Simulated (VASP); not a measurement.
Data:

```xyz
3
Lattice="2.1441 -3.7136 0.0000 2.1441 3.7136 0.0000 0.0000 0.0000 7.8527" Properties=species:S:1:pos:R:3 pbc="T T T"
Mg     2.1441     3.7136     0.0000
I      2.1441     1.2379     1.7061
I      2.1441    -1.2379     6.1466
```

The numbers are results of PW91 GGA, VASP's PBE PAW potentials (set 64) (plane waves; VASP), not measurements. Run with 520 eV cut-off, 6×6×3 Γ-centred mesh, Gaussian smearing of 0.050 eV, potentials Mg I.

Without a dispersion term in the relaxation, distances and binding between the weakly bound layers, chains or molecules are unreliable, and so is what depends on them.

The ions and cell shape at fixed volume are relaxed. What does this cell relax into?

```xyz
3
Lattice="2.1022 -3.6411 0.0000 2.1022 3.6411 0.0000 0.0000 0.0000 8.1684" Properties=species:S:1:pos:R:3 pbc="T T T"
Mg     0.0000     0.0000     0.0000
I      2.1022     1.2137     1.6708
I      2.1022    -1.2137     6.4976
```
Space group P-3m1 (164), at a tolerance of 0.03 Å.

How much energy does the relaxation gain?

The energy (σ→0) changes by -10.6 meV/atom, in 8 ionic steps.

```csv
step,E(σ→0) (eV),max force (eV/Å),pressure (GPa),volume (Å³)
1,-7.7860,0.278,-1.28,125.05
2,-7.7931,0.228,-1.13,125.05
3,-7.8067,0.071,-0.66,125.05
4,-7.7962,0.282,0.40,125.05
5,-7.8091,0.029,-0.36,125.05
6,-7.8149,0.019,-0.20,125.05
7,-7.8172,0.002,0.11,125.05
8,-7.8177,0.006,0.02,125.05
```

The compound is MgI2 in the 1T layered structure. This cell is one point of a volume scan, at 1.06 of the reference volume. Symmetry was kept, so distortions that lower it aren't found.
